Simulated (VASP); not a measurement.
Given:

```yaml
crystal:
  lattice:
    - [6.80283, 0.00000, 0.00000]
    - [0.00000, 6.80283, 0.00000]
    - [0.00000, 0.00000, 4.37415]
  atoms:
    - { symbol: Ca, position: [0.00000, 0.00000, 0.00000] }
    - { symbol: Ca, position: [0.50000, 0.50000, 0.50000] }
    - { symbol: Br, position: [0.80220, 0.19780, 0.50000] }
    - { symbol: Br, position: [0.19780, 0.80220, 0.50000] }
    - { symbol: Br, position: [0.30220, 0.30220, 0.00000] }
    - { symbol: Br, position: [0.69780, 0.69780, 0.00000] }
```

These are r2SCAN meta-GGA, VASP's PBE PAW potentials (set 64) (plane waves; VASP 6.6.1) values and carry that method's errors. Numerical set-up: 400 eV cut-off, 4×4×6 Γ-centred mesh, tetrahedra with Blöchl corrections, potentials Ca_sv Br.

### Question
Tabulate the total density of states (states/eV per cell) against energy (eV; zero at the valence-band maximum or, without a gap, the Fermi level), up to just above the conduction-band minimum. The run holds only four empty bands, too few for the density of states higher up.

### Answer

```
E (eV) | DOS (states/eV)
    -9.95 |  0.00
    -9.49 |  0.00
    -9.03 |  0.00
    -8.58 |  0.00
    -8.01 |  0.00
    -7.55 |  0.00
    -7.09 |  0.00
    -6.64 |  0.00
    -6.18 |  0.00
    -5.72 |  0.00
    -5.27 |  0.00
    -4.81 |  0.00
    -4.24 |  0.00
    -3.78 |  0.00
    -3.33 |  0.00
    -2.87 | # 0.58
    -2.41 | ################# 8.64
    -1.96 | #################### 10.2
    -1.50 | ############################## 14.9
    -1.05 | ############# 6.35
    -0.48 | ############################## 15.1
    -0.02 |  0.14
     0.44 |  0.00
     0.89 |  0.00
     1.35 |  0.00
     1.81 |  0.00
     2.26 |  0.00
     2.72 |  0.00
     3.29 |  0.00
     3.75 |  0.00
     4.20 |  0.00
     4.66 |  0.00
     5.12 |  0.13
```
Within 2 eV below the valence-band maximum the largest weight inside VASP's projection spheres is Br p.

The structure comes from a computed database's CaBr2 entry (P4_2/mnm); how it stands against other phases isn't given here. It was relaxed first.
